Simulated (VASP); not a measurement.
Level of theory: PBE GGA, VASP's PBE PAW potentials (set 64) (plane waves; VASP).

A VASP calculation is set up with these files.

### POSCAR
```
AlZn35O36
1
    4.9323206922    -8.5430313976     0.0000000000
    4.9323206922     8.5430313976     0.0000000000
    0.0000000000     0.0000000000    10.5847753715
Zn O Al
35 36 1
Direct
  0.2222220000   0.1111110000   0.2500000000
  0.1111110000   0.2222220000   0.0000000000
  0.2222220000   0.1111110000   0.7500000000
  0.1111110000   0.2222220000   0.5000000000
  0.2222220000   0.4444440000   0.2500000000
  0.1111110000   0.5555560000   0.0000000000
  0.2222220000   0.4444440000   0.7500000000
  0.1111110000   0.5555560000   0.5000000000
  0.2222220000   0.7777780000   0.2500000000
  0.1111110000   0.8888890000   0.0000000000
  0.2222220000   0.7777780000   0.7500000000
  0.1111110000   0.8888890000   0.5000000000
  0.5555560000   0.1111110000   0.2500000000
  0.4444440000   0.2222220000   0.0000000000
  0.5555560000   0.1111110000   0.7500000000
  0.4444440000   0.2222220000   0.5000000000
  0.5555560000   0.4444440000   0.2500000000
  0.4444440000   0.5555560000   0.0000000000
  0.5555560000   0.4444440000   0.7500000000
  0.5555560000   0.7777780000   0.2500000000
  0.4444440000   0.8888890000   0.0000000000
  0.5555560000   0.7777780000   0.7500000000
  0.4444440000   0.8888890000   0.5000000000
  0.8888890000   0.1111110000   0.2500000000
  0.7777780000   0.2222220000   0.0000000000
  0.8888890000   0.1111110000   0.7500000000
  0.7777780000   0.2222220000   0.5000000000
  0.8888890000   0.4444440000   0.2500000000
  0.7777780000   0.5555560000   0.0000000000
  0.8888890000   0.4444440000   0.7500000000
  0.7777780000   0.5555560000   0.5000000000
  0.8888890000   0.7777780000   0.2500000000
  0.7777780000   0.8888890000   0.0000000000
  0.8888890000   0.7777780000   0.7500000000
  0.7777780000   0.8888890000   0.5000000000
  0.2222220000   0.1111110000   0.4410000000
  0.1111110000   0.2222220000   0.1910000000
  0.2222220000   0.1111110000   0.9410000000
  0.1111110000   0.2222220000   0.6910000000
  0.2230370000   0.4445880000   0.4365480000
  0.1111110000   0.5555560000   0.1910000000
  0.2222220000   0.4444440000   0.9410000000
  0.1111110000   0.5555560000   0.6910000000
  0.2222220000   0.7777780000   0.4410000000
  0.1111110000   0.8888890000   0.1910000000
  0.2222220000   0.7777780000   0.9410000000
  0.1111110000   0.8888890000   0.6910000000
  0.5555560000   0.1111110000   0.4410000000
  0.4444440000   0.2222220000   0.1910000000
  0.5555560000   0.1111110000   0.9410000000
  0.4444440000   0.2222220000   0.6910000000
  0.5520270000   0.4441260000   0.4382520000
  0.4444440000   0.5555560000   0.1910000000
  0.5555560000   0.4444440000   0.9410000000
  0.4470010000   0.5578400000   0.6929260000
  0.5553270000   0.7725700000   0.4416310000
  0.4444440000   0.8888890000   0.1910000000
  0.5555560000   0.7777780000   0.9410000000
  0.4444440000   0.8888890000   0.6910000000
  0.8888890000   0.1111110000   0.4410000000
  0.7777780000   0.2222220000   0.1910000000
  0.8888890000   0.1111110000   0.9410000000
  0.7777780000   0.2222220000   0.6910000000
  0.8888890000   0.4444440000   0.4410000000
  0.7777780000   0.5555560000   0.1910000000
  0.8888890000   0.4444440000   0.9410000000
  0.7777780000   0.5555560000   0.6910000000
  0.8888890000   0.7777780000   0.4410000000
  0.7777780000   0.8888890000   0.1910000000
  0.8888890000   0.7777780000   0.9410000000
  0.7777780000   0.8888890000   0.6910000000
  0.4398020000   0.5552580000   0.4992950000
```

**INCAR**
```
SYSTEM=AlZn35O36
PREC=Normal; ENCUT=400; LREAL=Auto
LASPH=T; ISYM=0; NELECT=641.0
EDIFF=1E-5; NELM=100; NELMIN=4
ALGO=Fast; LMAXMIX=4
ISMEAR=0; SIGMA=0.05
GGA=PE
ISPIN=2; MAGMOM=72*0.0139; NUPDOWN=1
IBRION=2; NSW=60; ISIF=2
EDIFFG=-0.03
LWAVE=F; LCHARG=F; LORBIT=10
```

**KPOINTS**
```
Automatic mesh
0
Gamma
1 1 1
0 0 0
```

POTCAR, in this order: Zn O Al (PBE.64 set). Program: vasp_gam.

The resulting files:

### OSZICAR
```
...
RMM:   8    -0.320612811605E+03   -0.16938E-04   -0.61843E-04  1585   0.367E-02    0.350E-02
RMM:   9    -0.320612821771E+03   -0.10166E-04   -0.11002E-04  1291   0.169E-02    0.128E-02
RMM:  10    -0.320612822121E+03   -0.35019E-06   -0.20726E-05   976   0.805E-03
   2 F= -.32061282E+03 E0= -.32060168E+03  d E =-.934283E+00  mag=     1.0000
       N       E                     dE             d eps       ncg     rms          rms(c)
DAV:   1    -0.320534437082E+03    0.78385E-01   -0.83433E+01  1588   0.157E+01    0.191E+00
RMM:   2    -0.320782704339E+03   -0.24827E+00   -0.29549E+00  1548   0.271E+00    0.878E-01
RMM:   3    -0.320781842273E+03    0.86207E-03   -0.26842E-01  1547   0.101E+00    0.542E-01
RMM:   4    -0.320778681387E+03    0.31609E-02   -0.42088E-02  1610   0.402E-01    0.341E-01
RMM:   5    -0.320777568929E+03    0.11125E-02   -0.82922E-03  1548   0.190E-01    0.111E-01
RMM:   6    -0.320777667568E+03   -0.98639E-04   -0.23914E-03  1543   0.837E-02    0.708E-02
RMM:   7    -0.320777660769E+03    0.67996E-05   -0.45145E-04  1512   0.469E-02    0.313E-02
RMM:   8    -0.320777671738E+03   -0.10969E-04   -0.13899E-04  1379   0.178E-02    0.152E-02
RMM:   9    -0.320777671639E+03    0.98531E-07   -0.22925E-05   992   0.788E-03
   3 F= -.32077767E+03 E0= -.32076640E+03  d E =-.109913E+01  mag=     1.0000
       N       E                     dE             d eps       ncg     rms          rms(c)
DAV:   1    -0.320776879455E+03    0.79228E-03   -0.55480E-01  1720   0.129E+00    0.165E-01
RMM:   2    -0.320778486571E+03   -0.16071E-02   -0.19507E-02  1541   0.218E-01    0.711E-02
RMM:   3    -0.320778467825E+03    0.18746E-04   -0.18140E-03  1536   0.807E-02    0.454E-02
RMM:   4    -0.320778437729E+03    0.30096E-04   -0.32543E-04  1493   0.328E-02    0.266E-02
RMM:   5    -0.320778431629E+03    0.61003E-05   -0.61669E-05  1206   0.160E-02
   4 F= -.32077843E+03 E0= -.32076718E+03  d E =-.109989E+01  mag=     1.0000
       N       E                     dE             d eps       ncg     rms          rms(c)
DAV:   1    -0.320751956723E+03    0.26481E-01   -0.39447E+01  1544   0.116E+01    0.127E+00
RMM:   2    -0.320846979908E+03   -0.95023E-01   -0.10918E+00  1544   0.181E+00    0.780E-01
RMM:   3    -0.320849732871E+03   -0.27530E-02   -0.11880E-01  1552   0.656E-01    0.433E-01
RMM:   4    -0.320848202523E+03    0.15303E-02   -0.13542E-02  1613   0.241E-01    0.275E-01
RMM:   5    -0.320847599669E+03    0.60285E-03   -0.31192E-03  1546   0.119E-01    0.114E-01
RMM:   6    -0.320847623830E+03   -0.24161E-04   -0.11000E-03  1549   0.581E-02    0.631E-02
RMM:   7    -0.320847598052E+03    0.25778E-04   -0.19785E-04  1506   0.314E-02    0.290E-02
RMM:   8    -0.320847604974E+03   -0.69226E-05   -0.88475E-05  1243   0.140E-02
   5 F= -.32084760E+03 E0= -.32083738E+03  d E =-.691733E-01  mag=     1.0000
       N       E                     dE             d eps       ncg     rms          rms(c)
DAV:   1    -0.320847597123E+03    0.92875E-06   -0.10046E-03  1580   0.640E-02    0.142E-02
RMM:   2    -0.320847601066E+03   -0.39429E-05   -0.50197E-05  1074   0.133E-02    0.688E-03
RMM:   3    -0.320847601305E+03   -0.23922E-06   -0.47868E-06   904   0.502E-03    0.390E-03
RMM:   4    -0.320847601367E+03   -0.62195E-07   -0.77292E-07   882   0.233E-03
   6 F= -.32084760E+03 E0= -.32083738E+03  d E =-.691697E-01  mag=     1.0000
       N       E                     dE             d eps       ncg     rms          rms(c)
DAV:   1    -0.320861634908E+03   -0.14034E-01   -0.10495E+01  1608   0.582E+00    0.454E-01
RMM:   2    -0.320869469941E+03   -0.78350E-02   -0.11339E-01  1541   0.687E-01    0.314E-01
RMM:   3    -0.320869101871E+03    0.36807E-03   -0.11040E-02  1546   0.220E-01    0.179E-01
RMM:   4    -0.320868665747E+03    0.43612E-03   -0.26254E-03  1559   0.981E-02    0.904E-02
RMM:   5    -0.320868583905E+03    0.81841E-04   -0.60448E-04  1546   0.520E-02    0.304E-02
RMM:   6    -0.320868584253E+03   -0.34811E-06   -0.16636E-04  1450   0.221E-02    0.170E-02
RMM:   7    -0.320868582886E+03    0.13676E-05   -0.29726E-05  1038   0.118E-02
   7 F= -.32086858E+03 E0= -.32085932E+03  d E =-.209815E-01  mag=     1.0000
       N       E                     dE             d eps       ncg     rms          rms(c)
DAV:   1    -0.320868800717E+03   -0.21646E-03   -0.23331E-01  1752   0.865E-01    0.690E-02
RMM:   2    -0.320868975520E+03   -0.17480E-03   -0.25532E-03  1541   0.104E-01    0.486E-02
RMM:   3    -0.320868966051E+03    0.94694E-05   -0.25585E-04  1512   0.337E-02    0.273E-02
RMM:   4    -0.320868956999E+03    0.90517E-05   -0.61292E-05  1203   0.157E-02
   8 F= -.32086896E+03 E0= -.32085984E+03  d E =-.213556E-01  mag=     1.0000
       N       E                     dE             d eps       ncg     rms          rms(c)
DAV:   1    -0.320868384533E+03    0.58152E-03   -0.31198E+00  1576   0.336E+00    0.323E-01
RMM:   2    -0.320874655546E+03   -0.62710E-02   -0.68456E-02  1543   0.539E-01    0.217E-01
RMM:   3    -0.320875006658E+03   -0.35111E-03   -0.82745E-03  1544   0.197E-01    0.112E-01
RMM:   4    -0.320874950719E+03    0.55939E-04   -0.91228E-04  1560   0.717E-02    0.742E-02
RMM:   5    -0.320874909203E+03    0.41515E-04   -0.23895E-04  1534   0.374E-02    0.342E-02
RMM:   6    -0.320874914857E+03   -0.56540E-05   -0.81942E-05  1387   0.166E-02
   9 F= -.32087491E+03 E0= -.32086633E+03  d E =-.595786E-02  mag=     1.0000
       N       E                     dE             d eps       ncg     rms          rms(c)
DAV:   1    -0.320873524073E+03    0.13851E-02   -0.96561E-01  1624   0.187E+00    0.182E-01
RMM:   2    -0.320875508416E+03   -0.19843E-02   -0.21608E-02  1543   0.301E-01    0.125E-01
RMM:   3    -0.320875618504E+03   -0.11009E-03   -0.26011E-03  1544   0.111E-01    0.650E-02
RMM:   4    -0.320875600393E+03    0.18111E-04   -0.28707E-04  1551   0.400E-02    0.434E-02
RMM:   5    -0.320875587096E+03    0.13297E-04   -0.76664E-05  1408   0.210E-02    0.197E-02
RMM:   6    -0.320875589017E+03   -0.19207E-05   -0.26224E-05  1004   0.938E-03
  10 F= -.32087559E+03 E0= -.32086729E+03  d E =-.663202E-02  mag=     1.0000
       N       E                     dE             d eps       ncg     rms          rms(c)
DAV:   1    -0.320874549125E+03    0.10380E-02   -0.13176E+00  1608   0.219E+00    0.205E-01
RMM:   2    -0.320877243285E+03   -0.26942E-02   -0.30147E-02  1549   0.335E-01    0.116E-01
RMM:   3    -0.320877339626E+03   -0.96341E-04   -0.34977E-03  1548   0.125E-01    0.638E-02
RMM:   4    -0.320877320675E+03    0.18951E-04   -0.39217E-04  1548   0.431E-02    0.422E-02
RMM:   5    -0.320877307352E+03    0.13323E-04   -0.92356E-05  1397   0.213E-02    0.168E-02
RMM:   6    -0.320877309360E+03   -0.20083E-05   -0.26113E-05  1022   0.988E-03
  11 F= -.32087731E+03 E0= -.32086913E+03  d E =-.172034E-02  mag=     1.0000
       N       E                     dE             d eps       ncg     rms          rms(c)
DAV:   1    -0.320877163186E+03    0.14417E-03   -0.80528E-02  1712   0.543E-01    0.507E-02
RMM:   2    -0.320877333534E+03   -0.17035E-03   -0.18920E-03  1547   0.836E-02    0.306E-02
RMM:   3    -0.320877338057E+03   -0.45226E-05   -0.20777E-04  1468   0.310E-02    0.173E-02
RMM:   4    -0.320877336451E+03    0.16054E-05   -0.26415E-05   998   0.114E-02
  12 F= -.32087734E+03 E0= -.32086919E+03  d E =-.174743E-02  mag=     1.0000
       N       E                     dE             d eps       ncg     rms          rms(c)
DAV:   1    -0.320877357538E+03   -0.19481E-04   -0.62034E-01  1608   0.149E+00    0.110E-01
RMM:   2    -0.320878068275E+03   -0.71074E-03   -0.81718E-03  1542   0.187E-01    0.680E-02
RMM:   3    -0.320878092842E+03   -0.24568E-04   -0.95893E-04  1546   0.666E-02    0.384E-02
RMM:   4    -0.320878081750E+03    0.11093E-04   -0.11574E-04  1453   0.245E-02    0.233E-02
RMM:   5    -0.320878076959E+03    0.47901E-05   -0.35526E-05  1081   0.130E-02
  13 F= -.32087808E+03 E0= -.32086975E+03  d E =-.740508E-03  mag=     1.0000
```

File OUTCAR:
```
------------------------ aborting loop because EDIFF is reached ----------------------------------------
  FORCE on cell =-STRESS in cart. coord.  units (eV):
  Direction    XX          YY          ZZ          XY          YZ          ZX
  --------------------------------------------------------------------------------------
  Total       -2.0355575     -1.5509401     -2.3262303      0.0116697     -0.0041899     -0.0102654
  in kB       -3.6561080     -2.7856763     -4.1781915      0.0209602     -0.0075256     -0.0184379
  external PRESSURE =      -3.5399919 kB  Pullay stress =       0.0000000 kB
  volume of cell :      892.02
      direct lattice vectors                 reciprocal lattice vectors
     4.932320692 -8.543031398  0.000000000     0.101372160 -0.058527234  0.000000000
     4.932320692  8.543031398  0.000000000     0.101372160  0.058527234  0.000000000
     0.000000000  0.000000000 10.584775371     0.000000000  0.000000000  0.094475316
  FREE ENERGIE OF THE ION-ELECTRON SYSTEM (eV)
  ---------------------------------------------------
  free  energy   TOTEN  =      -320.8780769594 eV

  energy  without entropy=     -320.8614315495  energy(sigma->0) =     -320.86975425

 total charge

# of ion       s       p       d       tot
------------------------------------------
    1        0.459   0.457   9.891  10.807
    2        0.462   0.450   9.888  10.801
    3        0.458   0.453   9.889  10.801
    4        0.462   0.440   9.883  10.785
    5        0.458   0.449   9.888  10.794
    6        0.463   0.450   9.888  10.801
    7        0.458   0.445   9.886  10.789
    8        0.462   0.440   9.883  10.785
    9        0.459   0.457   9.891  10.807
   10        0.463   0.457   9.890  10.810
   11        0.458   0.453   9.889  10.801
   12        0.463   0.450   9.887  10.800
   13        0.459   0.456   9.891  10.805
   14        0.462   0.450   9.888  10.801
   15        0.458   0.451   9.889  10.798
   16        0.462   0.440   9.883  10.785
   17        0.458   0.449   9.888  10.794
   18        0.467   0.456   9.888  10.811
   19        0.458   0.445   9.886  10.789
   20        0.458   0.449   9.888  10.794
   21        0.462   0.450   9.888  10.801
   22        0.458   0.445   9.886  10.789
   23        0.462   0.440   9.883  10.785
   24        0.459   0.455   9.890  10.804
   25        0.462   0.456   9.890  10.808
   26        0.458   0.451   9.889  10.798
   27        0.465   0.453   9.888  10.806
   28        0.459   0.455   9.891  10.805
   29        0.463   0.451   9.888  10.801
   30        0.458   0.451   9.889  10.798
   31        0.462   0.440   9.883  10.785
   32        0.459   0.457   9.891  10.807
   33        0.462   0.450   9.888  10.801
   34        0.458   0.453   9.889  10.801
   35        0.462   0.440   9.883  10.785
   36        1.586   3.452   0.000   5.038
   37        1.582   3.456   0.000   5.037
   38        1.585   3.452   0.000   5.037
   39        1.582   3.457   0.000   5.039
   40        1.586   3.495   0.000   5.081
   41        1.582   3.456   0.000   5.037
   42        1.587   3.449   0.000   5.036
   43        1.582   3.457   0.000   5.039
   44        1.586   3.452   0.000   5.038
   45        1.581   3.458   0.000   5.039
   46        1.585   3.452   0.000   5.037
   47        1.581   3.456   0.000   5.038
   48        1.588   3.445   0.000   5.032
   49        1.582   3.456   0.000   5.038
   50        1.585   3.452   0.000   5.037
   51        1.582   3.457   0.000   5.039
   52        1.586   3.495   0.000   5.081
   53        1.582   3.462   0.000   5.044
   54        1.587   3.449   0.000   5.036
   55        1.582   3.504   0.000   5.086
   56        1.586   3.495   0.000   5.081
   57        1.582   3.456   0.000   5.038
   58        1.587   3.449   0.000   5.036
   59        1.582   3.457   0.000   5.039
   60        1.588   3.444   0.000   5.032
   61        1.581   3.459   0.000   5.040
   62        1.585   3.452   0.000   5.037
   63        1.582   3.457   0.000   5.039
   64        1.588   3.444   0.000   5.032
   65        1.582   3.456   0.000   5.038
   66        1.585   3.452   0.000   5.037
   67        1.582   3.457   0.000   5.039
   68        1.586   3.452   0.000   5.038
   69        1.582   3.456   0.000   5.038
   70        1.585   3.452   0.000   5.037
   71        1.582   3.457   0.000   5.039
   72        0.356   0.421   0.000   0.777
--------------------------------------------------
tot         73.496 140.675 346.068 560.239

 magnetization (x)

# of ion       s       p       d       tot
------------------------------------------
    1        0.002   0.000  -0.000   0.002
    2        0.009   0.002  -0.000   0.010
    3        0.002   0.000  -0.000   0.002
    4        0.011   0.003  -0.000   0.013
    5        0.002   0.000  -0.000   0.002
    6        0.009   0.002  -0.000   0.010
    7        0.004   0.001  -0.000   0.004
    8        0.011   0.003  -0.000   0.013
    9        0.002   0.000  -0.000   0.002
...
```
(Selected blocks of OUTCAR.)

CONTCAR:
```
AlZn35O36
   1.00000000000000
     4.9323206922000002   -8.5430313976000001    0.0000000000000000
     4.9323206922000002    8.5430313976000001    0.0000000000000000
     0.0000000000000000    0.0000000000000000   10.5847753714999993
  Zn              O               Al
    35    36     1
Direct
     0.2220278006263348    0.1107195875494366    0.2506472532257027
     0.1113506463202406    0.2225663809229285    0.0005686449525922
     0.2221042598922625    0.1108335082791289    0.7513818596979841
     0.1111537667978802    0.2216234552500160    0.5006794498998806
     0.2227434570050129    0.4447267636743484    0.2503383050432576
     0.1113248566149422    0.5554824978453492    0.0005626059869553
     0.2218371407024251    0.4443111325115036    0.7506712518109211
     0.1109899869163094    0.5561325754806832    0.5006727608149316
     0.2220226393252974    0.7779495250985288    0.2506517890644329
     0.1110972425599379    0.8888711009648413    0.0002645848177772
     0.2221442195556787    0.7779445675606629    0.7514206726469184
     0.1109696652906370    0.8886772793111579    0.5002928744759625
     0.5560913587712049    0.1113552526230095    0.2506077593373688
     0.4445908200199207    0.2226057692126577    0.0006888415442096
     0.5554160331734634    0.1110589393893908    0.7512230070753849
     0.4435874880375775    0.2214953941303907    0.5007213835330320
     0.5550775866937538    0.4447226640052855    0.2505768413440033
     0.4445572661804109    0.5556656857508175    0.0004478399053954
     0.5556414108529280    0.4442921505529278    0.7506179322241877
     0.5552072173947051    0.7770923594000265    0.2508337097697164
     0.4445989041917652    0.8886262720695776    0.0008908934060042
     0.5557164826314792    0.7780982745332071    0.7506290542860624
     0.4437602645665732    0.8886269330316660    0.5007521863508917
     0.8885805355905191    0.1113275634550876    0.2505979898817636
     0.7777630175826560    0.2222372608178872    0.0001499115414091
     0.8889964195055854    0.1110667525947352    0.7512164249619934
     0.7777397190942201    0.2221638052746061    0.5014149333490575
     0.8885555455904773    0.4439239400022325    0.2505901724711267
     0.7773732634311523    0.5554236394751220    0.0007458338056674
     0.8889279158596548    0.4446305273247519    0.7511116372789751
     0.7776564959627825    0.5559793152498784    0.5005978808591964
     0.8892690944730413    0.7779216610471839    0.2506671467227761
     0.7773722907079921    0.8886071079681193    0.0008543467779459
     0.8891259276010659    0.7778254654723802    0.7514389541175285
     0.7781336295105786    0.8884560644483978    0.5008168859634250
     0.2225325829656921    0.1118456922407196    0.4398867426581746
     0.1116702934109950    0.2234733716212094    0.1914756861455489
     0.2223519106943226    0.1112831752119210    0.9405111207713842
     0.1119045149360045    0.2231504526671694    0.6893704463913367
     0.2438944957972821    0.4552909621196818    0.4456843754677777
     0.1115980000861297    0.5548710629250135    0.1914628686882855
     0.2230510397126184    0.4448784865105759    0.9383300222454908
     0.1118117100741376    0.5554668264409623    0.6893498441491479
     0.2226730837713594    0.7772314899715350    0.4398765785656119
     0.1110815361453262    0.8888705460928394    0.1901348824478258
     0.2224243690552272    0.7777585412945333    0.9405430081333557
     0.1110864139070634    0.8888682145318093    0.6898393275247825
     0.5550676197859324    0.1107469738237389    0.4404196039922347
     0.4451568950565219    0.2235126396326105    0.1915694633756154
     0.5551521916784589    0.1108523812735398    0.9404813971648358
     0.4445813623212380    0.2231025104153903    0.6893751180936095
     0.5439855495099977    0.4551754252672152    0.4457742367618415
     0.4443799979262724    0.5555926883719546    0.1906035987248354
     0.5551758663467996    0.4448177160092218    0.9382658811076708
     0.4443145273615943    0.5555556815991236    0.6706873179770702
     0.5444463978938101    0.7555477947073993    0.4459727486426828
     0.4451837436135435    0.8882293221410720    0.1917385066051165
     0.5551987183783128    0.7770614982662092    0.9382753333156184
     0.4445793202070723    0.8881983522034502    0.6893908506755168
     0.8889240044930484    0.1106661224758979    0.4404437875574108
     0.7777571841991993    0.2222267315632447    0.1898597146089285
     0.8890112902071231    0.1108519838050339    0.9404871435595721
     0.7777776778114210    0.2222463463462966    0.6907271630171005
     0.8887938168810346    0.4448056981285018    0.4404225288404640
     0.7763006409700192    0.5547835816429922    0.1916018099826612
     0.8890215493583697    0.4448166415472070    0.9403888473259890
     0.7767805892639549    0.5553888364611472    0.6893009343300627
     0.8878367730138578    0.7771015473100686    0.4398811691397074
     0.7763286064197034    0.8881606416820125    0.1917147227010534
     0.8886615716363145    0.7776605566162044    0.9405840035162415
     0.7769434850910403    0.8881700796274205    0.6894510433908508
     0.4440283009887326    0.5553022551771577    0.5004265534602290
```

At this cut-off the stress carries a Pulay error, which pulls relaxed volumes low. The cell is charged, with a uniform compensating background. The supercell is sampled at Γ alone, which is coarse: total energies, pressure and levels can be off, energies of defects by several tenths of an eV.

The cell is a supercell with a defect, built from ZnO (wurtzite): Al_Zn, charge -2. Al on a Zn site is a shallow donor, so the added electrons go into conduction-band states spread over the whole cell (the site moments are small everywhere). This is not a localised charge state of the defect.
